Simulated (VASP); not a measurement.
# VASP 6.6.1 run: TlF

INCAR

```
LASPH = .TRUE.
ISIF = 2
GGA = ZZ
NELM = 96
LCHARG = .FALSE.
IBRION = -1
ENCUT = 520
NSW = 0
NBANDS = 17
SIGMA = 0.02
LREAL = .FALSE.
PREC = Accurate
ISMEAR = -1
EDIFF = 1E-7
LWAVE = .FALSE.
```

KPOINTS

```
KPOINTS created by Atomic Simulation Environment
0
Gamma
8 8 8
0 0 0
```

POSCAR

```
Tl F
 1.0000000000000000
    -0.0128550110000000    3.0000381837000001    3.0000381837000001
     3.0000381837000001   -0.0128550110000000    3.0000381837000001
     3.0000381837000001    3.0000381837000001   -0.0128550110000000
 Tl  F
   1   1
Cartesian
 -0.0017190111278628 -0.0017190111278628 -0.0017190111278628
  1.4985243502278629  1.4985243502278629  1.4985243502278629
```

The recommended PBE PAW datasets give the neutral cell 20 valence electrons.

Command

```
mpirun -np 1 vasp_std
```

Standard output (part)

```
POSCAR found type information on POSCAR TlF
 POSCAR found :  2 types and       2 ions
|     EEEEEEE  RRRRRR   RRRRRR   OOOOOOO  RRRRRR      ###     ###     ###     |
|     E        R     R  R     R  O     O  R     R     ###     ###     ###     |
|     E        R     R  R     R  O     O  R     R     ###     ###     ###     |
|     EEEEE    RRRRRR   RRRRRR   O     O  RRRRRR       #       #       #      |
|     E        R    R   R    R   O     O  R    R      ###     ###     ###     |
|     EEEEEEE  R     R  R     R  OOOOOOO  R     R     ###     ###     ###     |
|     Error: One of the selected functionals does not exist.                  |
|       ---->  I REFUSE TO CONTINUE WITH THIS SICK JOB ... BYE!!! <----       |
```

VASP stopped before the first electronic step.

Problem. Why shouldn't this run be trusted?

Solution. Unknown functional word. VASP stopped before the first electronic step.

Timing: the VASP run behind this (2 atoms in its input) lasted 0.4 s of wall time on one MPI rank of Intel Xeon 6975P-C. The host was shared with other jobs.
